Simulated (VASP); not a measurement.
Input of a VASP 6.6.1 run:

The input INCAR:

```
SYSTEM = CaH2PdO6
PREC = Accurate ; ENCUT = 520
EDIFF = 1E-6 ; ISMEAR = -1
SIGMA = 0.1 ; LREAL = .FALSE.
LASPH = .TRUE. ; NELM = 60
ALGO = Normal ; ISIF = 2
LWAVE = .FALSE. ; LCHARG = .FALSE.
GGA = PE ; NBANDS = 40
```

File KPOINTS:

```
Automatic mesh
0
G
  5 5 5
  0 0 0
```

POSCAR

```
CaH2PdO6
1.0
    0.0000000000      3.4984420000      3.4984420000
    3.4984420000      0.0000000000      3.4984420000
    3.4984420000      3.4984420000      0.0000000000
H Ca Pd O
2 1 1 6
Direct
    0.2500000000      0.2500000000      0.2500000000
    0.7500000000      0.7500000000      0.7500000000
    0.5000000000      0.5000000000      0.5000000000
    0.0000000000      0.0000000000      0.0000000000
    0.7670000000      0.2330000000      0.2330000000
    0.2330000000      0.7670000000      0.2330000000
    0.2330000000      0.7670000000      0.7670000000
    0.7670000000      0.2330000000      0.7670000000
    0.2330000000      0.2330000000      0.7670000000
    0.7670000000      0.7670000000      0.2330000000
```

Potentials or basis: VASP PAW PBE potentials, release 64 (H, Ca_sv, Pd, O).

Launch:

```sh
$ cat potpaw_PBE.64/H/POTCAR potpaw_PBE.64/Ca_sv/POTCAR potpaw_PBE.64/Pd/POTCAR potpaw_PBE.64/O/POTCAR > POTCAR
$ mpirun -np 1 vasp_std > vasp.out
```

Problem. Predict the band gap on the k mesh.

Solution. None (metal or under the smearing width).

Problem. Predict the pressure.

Solution. 121.8 GPa.

Forces on the atoms (eV/Å):
```
H    0.000  0.000  0.000
H    0.000  0.000  0.000
Ca   0.000  0.000  0.000
Pd   0.000  0.000  0.000
O    5.611  0.000  0.000
O    0.000  5.611  0.000
O   -5.611  0.000  0.000
O    0.000 -5.611  0.000
O    0.000  0.000  5.611
O    0.000  0.000 -5.611
```

Caveat: the pressure on the cell as given is tens of GPa; forces of over 1 eV/Å show positions far from the minimum, so gaps and moduli don't describe the material at rest.

Timing: the PBE single point behind this (10 atoms in its input) took 57 s (wall time) on one MPI rank of Intel Xeon Platinum 8259CL (Skylake/Cascade Lake). The host was shared with other jobs, which can slow a run.
